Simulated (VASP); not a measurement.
Consider the following.

```yaml
crystal:
  lattice:
    - [0.00000, 3.41961, 3.41961]
    - [3.41961, 0.00000, 3.41961]
    - [3.41961, 3.41961, 0.00000]
  atoms:
    - { symbol: Rb, position: [0.00000, 0.00000, 0.00000] }
    - { symbol: Br, position: [0.50000, 0.50000, 0.50000] }
```

Method: AM05 GGA, VASP's PBE PAW potentials (set 64) (plane waves; VASP 6.6.1). Settings: 520 eV cut-off, 7×7×7 Γ-centred mesh, Gaussian smearing of 0.050 eV, potentials Rb_sv Br.

Question: The job: RbBr (rock salt), 2 atoms, AM05, static run, 520 eV, 7×7×7 Γ-centred mesh. Roughly how much core time does it take on a busy server core?

Answer: About 10 core-seconds (one run on a shared machine, a rough figure). It had 20 irreducible k-points, 12 bands, up to 2170 plane waves and 15 electronic steps.

The compound is RbBr in the rock salt structure. This cell is one point of a volume scan, at 0.94 of the reference volume.
